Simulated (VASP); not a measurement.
Crystal: Ga3Mo3Cl.

```
Ga Mo Cl
1.0
     4.82025    0.00000    0.00000
     0.00000    4.82025    0.00000
     0.00000    0.00000    4.82025
Ga Mo Cl
3 3 1
Direct
  0.00000 0.50000 0.00000
  0.00000 0.00000 0.50000
  0.50000 0.00000 0.00000
  0.50000 0.00000 0.50000
  0.50000 0.50000 0.00000
  0.00000 0.50000 0.50000
  0.50000 0.50000 0.50000
```

The cell was built by a generator and needn't be a form met in nature.

```yaml
Program: VASP 6.6.1
Task: relaxation of cell and atoms
Functional: PBE
Potentials_or_basis: VASP PAW PBE potentials, release 64 (Ga_d, Mo_sv, Cl)
Cutoff: 600 eV
k_mesh: 6 × 6 × 6
Occupations: gaussian, width 0.05 eV
Spin: no spin polarisation
```

At the start: pressure 23.6 GPa; volume 16.00 Å³/atom.

Task: How do energy, volume and symmetry change on relaxing?

Result: Over 4 steps the energy falls by 172.5 meV/atom and the volume is 18.71 Å³/atom (+17.0 %); space group Pm-3m (No. 221, to 0.05 Å).

The path:
| step | energy change (eV) | largest force (eV/Å) | pressure (GPa) | volume (Å³) |
| --- | --- | --- | --- | --- |
| 1 | 0.0000 | 0.0000 | 23.65 | 112.00 |
| 2 | -0.1456 | 0.0000 | -12.13 | 154.80 |
| 3 | -1.1999 | 0.0000 | -0.38 | 131.40 |
| 4 | -1.2072 | 0.0000 | -0.06 | 130.99 |

Final structure:
```cif
data_structure
_symmetry_space_group_name_H-M 'P 1'
_symmetry_Int_Tables_number 1
_cell_length_a 5.0787
_cell_length_b 5.0787
_cell_length_c 5.0787
_cell_angle_alpha 90.000
_cell_angle_beta 90.000
_cell_angle_gamma 90.000
_cell_volume 130.99
loop_
_atom_site_label
_atom_site_type_symbol
_atom_site_fract_x
_atom_site_fract_y
_atom_site_fract_z
_atom_site_occupancy
Ga1 Ga 0.00000 0.50000 0.00000 1
Ga2 Ga 0.00000 0.00000 0.50000 1
Ga3 Ga 0.50000 0.00000 0.00000 1
Mo1 Mo 0.50000 0.00000 0.50000 1
Mo2 Mo 0.50000 0.50000 0.00000 1
Mo3 Mo 0.00000 0.50000 0.50000 1
Cl1 Cl 0.50000 0.50000 0.50000 1
```

Caveat: the volume moved by over 15 % at a fixed basis, so the end points are rough.

The PBE cell relaxation behind this (7 atoms in its input) needed 18 min on one MPI rank of Intel Xeon Platinum 8559C (Emerald Rapids). Launch command: `mpirun -np 1 vasp_std > vasp.out`. The host was shared with other jobs, which can slow a run.
